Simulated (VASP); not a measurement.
Level of theory: PBE GGA, VASP's PBE PAW potentials (set 64) (plane waves; VASP).

A VASP calculation is set up with these files.

**KPOINTS**
```
Automatic
0
Gamma
4 4 1
```

### INCAR
```
! general
SYSTEM =Ge(111) with 2 Br
PREC   =Normal
ENCUT  =450   ! plane-wave cut-off (eV)
LREAL  =Auto
LASPH  =.True.   ! aspherical one-centre terms
SYMPREC=1E-4

! electronic loop
EDIFF  =1E-6   ! SCF stop (eV)
NELM   =100   ! most electronic steps
NELMIN =4
ALGO   =Normal
LMAXMIX=4

! smearing
ISMEAR =0   ! Gaussian
SIGMA  =0.05

! functional
GGA    =PE   ! PBE

! output
LWAVE  =.False.
LCHARG =.False.
LORBIT =11
LVHAR  =.True.

! other
LDIPOL =.True.
IDIPOL =3
DIPOL  =0.5 0.5 0.5
```

**POSCAR**
```
Ge(111) with 2 Br
1.0
  8.1458700000   0.0000000000   0.0000000000
 -4.0729350000   7.0545300000   0.0000000000
  0.0000000000   0.0000000000  29.7179970000
Ge H Br
32 4 2
Cart
  0.0002092996   0.0001208392   9.0947483679
 -0.0007079702   2.3510965507   9.8936134472
  0.0069173298   2.3554990190  12.3799795564
  2.0450301339   1.1807033418  13.2260074298
  2.0485741013   1.1827494517  15.7277508163
  0.0113937579   0.0065781884  16.5775579244
  3.9837232735   7.0030235883  19.0797975718
 -0.0105572080   2.3454100909  19.7750119448
 -2.0362582004   3.5273858392   9.0947483679
 -2.0371754702   5.8783615507   9.8936134472
 -2.0295501702   5.8827640190  12.3799795564
  0.0085626339   4.7079683418  13.2260074298
  0.0121066013   4.7100144517  15.7277508163
 -2.0250737421   3.5338431884  16.5775579244
  6.0201907735   3.4757585883  19.0797975718
 -2.0470247080   5.8726750909  19.7750119448
 -0.0009661678   7.0539721828   9.1028191607
  4.0736844306   2.3519379805   9.8933935281
  4.0801368496   2.3556632866  12.3820805088
  6.1177968647   1.1806061910  13.2194167448
  6.1336614804   1.1897656312  15.7174739555
  4.1054555108   0.0187757247  16.5586757807
  4.1058702240   0.0190151590  19.0871765564
  4.0232693948   2.3228308479  20.0431294166
  2.0355013322   3.5267071828   9.1028191607
  2.0372169306   5.8792029805   9.8933935281
  2.0436693496   5.8829282866  12.3820805088
  4.0813293647   4.7078711910  13.2194167448
  4.0971939804   4.7170306312  15.7174739555
  2.0689880108   3.5460407247  16.5586757807
  2.0694027240   3.5462801590  19.0871765564
  1.9868018948   5.8500958479  20.0431294166
  4.0722753287   7.0541491386   7.5240781365
  6.1087428287   3.5268841386   7.5240781365
  4.0761073533   0.0018315585   7.5341625971
  2.0396398533   3.5290965585   7.5341625971
 -2.0331092665   5.8807091734  22.1451451756
  0.0033582335   2.3534441734  22.1451451756
```

POTCAR, in this order: Ge H Br (PBE.64 set). Program: vasp_std. Read from the step before: WAVECAR.

Output of the run:

**OSZICAR**
```
       N       E                     dE             d eps       ncg     rms          rms(c)
DAV:   1    -0.159140714243E+03   -0.15914E+03   -0.18239E-03  2047   0.319E-01    0.664E-02
DAV:   2    -0.159141762633E+03   -0.10484E-02   -0.91512E-03  2116   0.694E-01    0.102E-01
DAV:   3    -0.159139389598E+03    0.23730E-02   -0.28270E-03  2095   0.401E-01    0.667E-03
DAV:   4    -0.159139401112E+03   -0.11514E-04   -0.12699E-04  1764   0.193E-02    0.457E-03
DAV:   5    -0.159139401270E+03   -0.15820E-06   -0.41766E-06  1444   0.530E-03
   1 F= -.15913940E+03 E0= -.15913409E+03  d E =-.106233E-01
```

File OUTCAR:
```
------------------------ aborting loop because EDIFF is reached ----------------------------------------
  FORCE on cell =-STRESS in cart. coord.  units (eV):
  Direction    XX          YY          ZZ          XY          YZ          ZX
  --------------------------------------------------------------------------------------
  Total        2.6461989      2.8916024     -0.1517530     -0.2125259     -0.3519949     -0.6096734
  in kB        2.4826070      2.7128393     -0.1423714     -0.1993872     -0.3302341     -0.5719825
  external PRESSURE =       1.6843583 kB  Pullay stress =       0.0000000 kB
  volume of cell :     1707.75
      direct lattice vectors                 reciprocal lattice vectors
     8.145870000  0.000000000  0.000000000     0.122761596  0.070876444  0.000000000
    -4.072935000  7.054530000  0.000000000     0.000000000  0.141752888  0.000000000
     0.000000000  0.000000000 29.717997000     0.000000000  0.000000000  0.033649643
 POSITION                                       TOTAL-FORCE (eV/Angst)
 -----------------------------------------------------------------------------------
      0.00021      0.00012      9.09475        -0.007813     -0.004511     -0.023543
     -0.00071      2.35110      9.89361        -0.006804     -0.003928     -0.017442
      0.00692      2.35550     12.37998         0.000486      0.000280      0.031339
      2.04503      1.18070     13.22601         0.004101      0.002368      0.002985
      2.04857      1.18275     15.72775         0.004638      0.002678      0.017231
      0.01139      0.00658     16.57756        -0.007634     -0.004407     -0.006571
      3.98372      7.00302     19.07980        -0.002507     -0.001447      0.005906
     -0.01056      2.34541     19.77501         0.012302      0.007102      0.022178
     -2.03626      3.52739      9.09475        -0.007813     -0.004511     -0.023543
     -2.03718      5.87836      9.89361        -0.006804     -0.003928     -0.017442
     -2.02955      5.88276     12.37998         0.000486      0.000280      0.031339
      0.00856      4.70797     13.22601         0.004101      0.002368      0.002985
      0.01211      4.71001     15.72775         0.004638      0.002678      0.017231
     -2.02507      3.53384     16.57756        -0.007634     -0.004407     -0.006571
      6.02019      3.47576     19.07980        -0.002507     -0.001447      0.005906
     -2.04702      5.87268     19.77501         0.012302      0.007102      0.022178
     -0.00097      7.05397      9.10282         0.006217      0.003590      0.004272
      4.07368      2.35194      9.89339         0.012720      0.007344     -0.001270
      4.08014      2.35566     12.38208         0.007321      0.004227     -0.011905
      6.11780      1.18061     13.21942         0.008476      0.004894     -0.001630
      6.13366      1.18977     15.71747         0.003850      0.002223     -0.013692
      4.10546      0.01878     16.55868        -0.004695     -0.002711     -0.002475
      4.10587      0.01902     19.08718        -0.018223     -0.010521      0.020013
      4.02327      2.32283     20.04313        -0.009205     -0.005314     -0.009183
      2.03550      3.52671      9.10282         0.006217      0.003590      0.004272
      2.03722      5.87920      9.89339         0.012720      0.007344     -0.001270
      2.04367      5.88293     12.38208         0.007321      0.004227     -0.011905
      4.08133      4.70787     13.21942         0.008476      0.004894     -0.001630
      4.09719      4.71703     15.71747         0.003850      0.002223     -0.013692
      2.06899      3.54604     16.55868        -0.004695     -0.002711     -0.002475
      2.06940      3.54628     19.08718        -0.018223     -0.010521      0.020013
      1.98680      5.85010     20.04313        -0.009205     -0.005314     -0.009183
      4.07228      7.05415      7.52408        -0.000779     -0.000450      0.007298
      6.10874      3.52688      7.52408        -0.000779     -0.000450      0.007298
      4.07611      0.00183      7.53416        -0.000314     -0.000181     -0.009185
      2.03964      3.52910      7.53416        -0.000314     -0.000181     -0.009185
     -2.03311      5.88071     22.14515        -0.002138     -0.001234     -0.014326
      0.00336      2.35344     22.14515        -0.002138     -0.001234     -0.014326
 -----------------------------------------------------------------------------------
    total drift:                                0.091545      0.061286     -0.061311
  FREE ENERGIE OF THE ION-ELECTRON SYSTEM (eV)
  ---------------------------------------------------
  free  energy   TOTEN  =      -159.1394012701 eV

  energy  without entropy=     -159.1287779947  energy(sigma->0) =     -159.13408963

 total charge

# of ion       s       p       d       tot
------------------------------------------
    1        1.112   1.279   0.067   2.459
    2        1.126   1.232   0.054   2.412
    3        1.134   1.209   0.054   2.397
    4        1.139   1.196   0.054   2.390
    5        1.144   1.192   0.053   2.389
    6        1.141   1.194   0.054   2.390
    7        1.147   1.197   0.053   2.397
    8        1.137   1.141   0.077   2.354
    9        1.112   1.279   0.067   2.459
   10        1.126   1.232   0.054   2.412
   11        1.134   1.209   0.054   2.397
   12        1.139   1.196   0.054   2.390
   13        1.144   1.192   0.053   2.389
   14        1.141   1.194   0.054   2.390
   15        1.147   1.197   0.053   2.397
   16        1.137   1.141   0.077   2.354
   17        1.111   1.283   0.068   2.461
   18        1.125   1.232   0.054   2.411
   19        1.132   1.212   0.054   2.398
   20        1.135   1.204   0.054   2.393
   21        1.136   1.204   0.054   2.394
   22        1.148   1.172   0.054   2.373
   23        1.146   1.184   0.053   2.383
   24        1.214   1.050   0.041   2.305
   25        1.111   1.283   0.068   2.461
   26        1.125   1.232   0.054   2.411
   27        1.132   1.212   0.054   2.398
   28        1.135   1.204   0.054   2.393
   29        1.136   1.204   0.054   2.394
   30        1.148   1.172   0.054   2.373
   31        1.146   1.184   0.053   2.383
   32        1.214   1.050   0.041   2.305
   33        0.527   0.011   0.000   0.538
   34        0.527   0.011   0.000   0.538
   35        0.528   0.011   0.000   0.539
   36        0.528   0.011   0.000   0.539
   37        1.618   3.207   0.017   4.843
   38        1.618   3.207   0.017   4.843
--------------------------------------------------
tot         41.800  44.820   1.828  88.448
```
(Selected blocks of OUTCAR.)

**OUTCAR**
```
 val. band max:       -1.1781277810   @ k =   0.5000   0.0000   0.0000

 cond. band min:      -1.1266278629   @ k =   0.2500   0.0000   0.0000


 Fermi energy:        -1.1361977148

 k-point     1 :       0.0000    0.0000    0.0000
  band No.  band energies     occupation
      1     -15.7816      2.00000
      2     -15.6721      2.00000
      3     -13.1616      2.00000
      4     -12.7297      2.00000
      5     -12.1289      2.00000
      6     -11.5333      2.00000
      7     -11.2744      2.00000
      8     -11.2592      2.00000
      9     -11.2589      2.00000
     10     -10.9737      2.00000
     11     -10.9695      2.00000
     12     -10.9574      2.00000
     13     -10.5398      2.00000
     14     -10.5355      2.00000
     15     -10.5200      2.00000
     16      -9.9992      2.00000
     17      -9.9557      2.00000
     18      -9.9216      2.00000
     19      -9.3034      2.00000
     20      -9.2647      2.00000
     21      -9.2210      2.00000
     22      -8.6095      2.00000
     23      -8.5623      2.00000
     24      -8.5282      2.00000
     25      -8.2464      2.00000
     26      -8.2365      2.00000
     27      -8.2285      2.00000
     28      -8.1518      2.00000
     29      -8.1309      2.00000
     30      -8.0144      2.00000
     31      -8.0043      2.00000
     32      -6.9183      2.00000
     33      -5.5340      2.00000
     34      -5.0979      2.00000
     35      -5.0961      2.00000
     36      -5.0920      2.00000
     37      -4.7902      2.00000
     38      -4.4213      2.00000
     39      -4.2560      2.00000
     40      -4.1518      2.00000
     41      -4.1290      2.00000
     42      -4.1199      2.00000
     43      -4.0508      2.00000
     44      -3.9926      2.00000
     45      -3.7217      2.00000
     46      -3.6911      2.00000
     47      -3.6772      2.00000
     48      -3.5380      2.00000
     49      -3.5316      2.00000
     50      -3.3887      2.00000
     51      -3.3886      2.00000
...
```

This is a static run at fixed atoms, on which forces of up to 0.03 eV/Å remain.

The cell is a thin slab with vacuum, built from Ge (diamond), with H on the bottom face and Br on half of the top Ge atoms. The other two top Ge atoms are equivalent and each keep a half-filled dangling bond. The run has no spin polarisation, and neither magnetic order nor buckling between these two atoms was tried, though either could lower the energy. The small gap between the printed band edges comes from the coarse k-mesh: the slab repeats after half the second lattice vector, with an odd number of electrons per repeat, so without spin it is a metal.
